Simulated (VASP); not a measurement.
Consider BiSb, space group Pm-3m.

Symmetry: Pm-3m, No. 221, cubic system. Conventional cell: a = 3.819 Å, b = 3.819 Å, c = 3.819 Å, α = 90.00°, β = 90.00°, γ = 90.00°. Sb has 8 Bi at 3.31 Å nearest. Nearest to Bi lie 8 Sb at 3.31 Å. Farther neighbours are not listed.

```xyz
2
Lattice="3.8192 0.0000 0.0000 0.0000 3.8192 0.0000 0.0000 0.0000 3.8192" Properties=species:S:1:pos:R:3 pbc="T T T"
Sb    0.0000    0.0000    0.0000
Bi    1.9096    1.9096    1.9096
```

Computed with VASP 6.6.1: HSE06; plane waves and PAW (Sb, Bi_d); invented cell. Run with PAW datasets (Sb, Bi_d), PAW release LDA 64, 4×4×4 k-mesh, points per path segment 8, ENCUT 400 eV, ISMEAR 0, SIGMA 0.02 eV.

**Question.** Give the electronic bands at this level of theory.

An even count of 20 valence electrons could fill 10 bands, but bands overlap in energy here, so the system is a metal. Of the bands kept, 5 cross the Fermi level on this path.

The electronic bands at the labelled points (eV, zero at the Fermi level; # counts the bands kept):

| point | #1 | #2 | #3 | #4 | #5 | #6 | #7 | #8 |
| --- | --- | --- | --- | --- | --- | --- | --- | --- |
| Γ | -6.83 | -1.87 | -1.87 | -1.87 | 4.00 | 4.00 | 6.77 | 6.77 |
| 0.43 of the way | -8.20 | -1.88 | -1.24 | -1.24 | 4.24 | 4.40 | 5.13 | 5.13 |
| X | -11.00 | -0.34 | 0.59 | 1.22 | 1.22 | 1.54 | 1.54 | 5.82 |
| 0.57 of the way | -10.17 | -4.19 | -3.93 | 1.71 | 2.20 | 3.64 | 3.71 | 8.45 |
| M | -9.28 | -5.86 | -5.86 | 2.10 | 2.78 | 4.73 | 4.73 | 7.17 |
| 0.43 of the way | -9.15 | -4.75 | -1.27 | 0.20 | 1.77 | 3.67 | 5.45 | 7.67 |
| Γ | -6.83 | -1.87 | -1.87 | -1.87 | 4.00 | 4.00 | 6.77 | 6.77 |
| 0.43 of the way | -8.69 | -3.35 | -3.35 | 0.05 | 3.37 | 3.41 | 3.41 | 8.07 |
| R | -8.32 | -2.54 | -2.54 | -2.54 | -2.53 | -2.53 | -2.53 | 15.64 |
| 0.43 of the way | -9.46 | -3.98 | -3.76 | -1.56 | -1.43 | 2.64 | 2.81 | 10.36 |
| X | -11.00 | -0.34 | 0.59 | 1.22 | 1.22 | 1.54 | 1.54 | 5.82 |
| jump to M | -9.28 | -5.86 | -5.86 | 2.10 | 2.78 | 4.73 | 4.73 | 7.17 |
| 0.57 of the way | -8.76 | -4.75 | -4.75 | -1.11 | -1.01 | 0.66 | 0.66 | 12.08 |
| R | -8.32 | -2.54 | -2.54 | -2.54 | -2.53 | -2.53 | -2.53 | 15.64 |

Of the projections kept (Sb, Bi), the largest for each band there; the rest of the weight can lie on other orbitals:

| point | #1 | #2 | #3 | #4 | #5 | #6 | #7 | #8 |
| --- | --- | --- | --- | --- | --- | --- | --- | --- |
| Γ | Sb 0.53 | Sb 0.50 | Sb 0.50 | Sb 0.50 | Sb 0.53 | Sb 0.53 | Bi 0.55 | Bi 0.55 |
| X | Sb 0.89 | Sb 0.61 | Bi 0.60 | Sb 0.93 | Sb 0.93 | Bi 0.94 | Bi 0.94 | Sb 1.00 |
| M | Sb 0.98 | Bi 0.53 | Bi 0.53 | Sb 1.00 | Bi 1.00 | Bi 0.53 | Bi 0.53 | Bi 0.66 |
| Γ | Sb 0.53 | Sb 0.50 | Sb 0.50 | Sb 0.50 | Sb 0.53 | Sb 0.53 | Bi 0.55 | Bi 0.55 |
| R | Sb 1.00 | Sb 0.90 | Sb 0.90 | Sb 0.90 | Bi 0.94 | Bi 0.94 | Bi 0.94 | Sb 0.83 |
| X | Sb 0.89 | Sb 0.61 | Bi 0.60 | Sb 0.93 | Sb 0.93 | Bi 0.94 | Bi 0.94 | Sb 1.00 |

The electronic bands as a text plot (rows in eV, shown from -8.0 to 4.7 only):

```
    4.4 | * **        *      ** ** **    **         ***   *
    3.9 |***        **   *  *     *                 ***
    3.4 |     *    **          *       **
    2.9 |    *    *   ******         **            *   **  *
    2.3 |      *  * ** **                  *              *
    1.8 |     * *******  *  *            **              ** *
    1.3 |      *****      ** **                        *** *
    0.7 |      **                    **          **    *** * *
    0.2 |                   ***        **  *          *     *
   -0.3 |     * **             *            **           *  * *
   -0.8 |    * * *           **    **           *   ** **    *
   -1.4 |  ****   *         *  ***          **     *   **      *
   -1.9 |****     *             *****    **      **   *       *
   -2.4 |                       **            ***     *        **
   -3.0 |          *           *     **             **
   -3.5 |                 **           *******  *  ***         *
   -4.0 |           *        **                  ***          *
   -4.6 |                   *                                *
   -5.1 |            *   *                                  *
   -5.6 |             ******                              **
   -6.1 |
   -6.7 |*                        *
   -7.2 | *                     ** **
   -7.7 |  *                   *
         Γ      X      M          Γ            R        X|M     R
```

Wall times in the study that this comes from, which may hold more runs than are used here (VASP, BiSb, 2 atoms, cutoff 400 eV), all on 4 MPI ranks of Intel Xeon 6975P-C (Granite Rapids), shared host:

| run | level | k-mesh | wall time |
| --- | --- | --- | --- |
| relaxation of atoms | LDA | 8×8×8 | 3 s |
| SCF and bands | LDA | 10×10×10 | 11 s |
| SCF and bands | LDA, spin-orbit | 8×8×8 | 28 s |
| SCF | PBE | 4×4×4 | 1.8 s |
| SCF and bands | HSE06 | 4×4×4 | 81 s |

[Lines on the potential files, build, host, timing and source positions are cut from VASP's logs without a mark.]

[Logs are printed without paths, hosts, clocks, repeated set-up lines and the standing remarks that a program may print on its own settings, such as how far it seeks lower states.]

[Hosts, paths, dates, database ids (printed as entryN), source tags and the programs' standing remarks are cut or masked in the printed files.]

[In band tables of VASP the shares of atoms and orbitals are scaled to a sum of 1 inside the atoms' spheres.]
